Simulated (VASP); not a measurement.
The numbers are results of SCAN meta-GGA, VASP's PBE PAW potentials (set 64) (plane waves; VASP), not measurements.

VASP ran on this input.

**POSCAR**
```
SrSe
1
    0.0000000000     3.1658564650     3.1658564650
    3.1658564650     0.0000000000     3.1658564650
    3.1658564650     3.1658564650     0.0000000000
Sr Se
1 1
Direct
  0.0000000000   0.0000000000   0.0000000000
  0.5000000000   0.5000000000   0.5000000000
```

INCAR:
```
! general
SYSTEM   =  SrSe
PREC     =  Accurate
ENCUT    =  520
LREAL    =  .False.
LASPH    =  .True.

! electronic loop
EDIFF    =  1E-7
NELM     =  100
ALGO     =  Normal
LMAXMIX  =  4
LMIXTAU  =  .True.

! smearing
ISMEAR   =  0
SIGMA    =  0.05

! functional
METAGGA  =  SCAN

! ions
ISIF     =  2

! output
LWAVE    =  .False.
LCHARG   =  .False.
```

KPOINTS:
```
Automatic
0
Gamma
7 7 7
```

POTCAR, in this order: Sr_sv Se (PBE.64 set). Program: vasp_std.

Task: Estimate the energy per atom (σ→0), pressure.

Result: 
The energy per atom (σ→0) comes out as -2269.0 kJ/mol of atoms and the pressure comes out as -1.25 GPa.

### OSZICAR
```
...
DAV:  21    -0.470324984656E+02   -0.59663E-05   -0.82054E-06   528   0.412E-02    0.594E-03
DAV:  22    -0.470325037576E+02   -0.52920E-05   -0.20443E-06   656   0.196E-02    0.780E-03
DAV:  23    -0.470325045541E+02   -0.79653E-06   -0.31905E-07   672   0.752E-03    0.586E-03
DAV:  24    -0.470325048700E+02   -0.31588E-06   -0.78856E-08   384   0.437E-03    0.407E-03
DAV:  25    -0.470325046922E+02    0.17775E-06   -0.11457E-07   388   0.522E-03    0.831E-04
DAV:  26    -0.470325045258E+02    0.16645E-06   -0.78340E-09   316   0.115E-03    0.375E-04
DAV:  27    -0.470325045973E+02   -0.71556E-07   -0.28664E-08   356   0.235E-03
   1 F= -.47032505E+02 E0= -.47032505E+02  d E =-.455899E-24
```

The compound is SrSe in the rock salt structure. This cell is one point of a volume scan, at 1.03 of the reference volume.
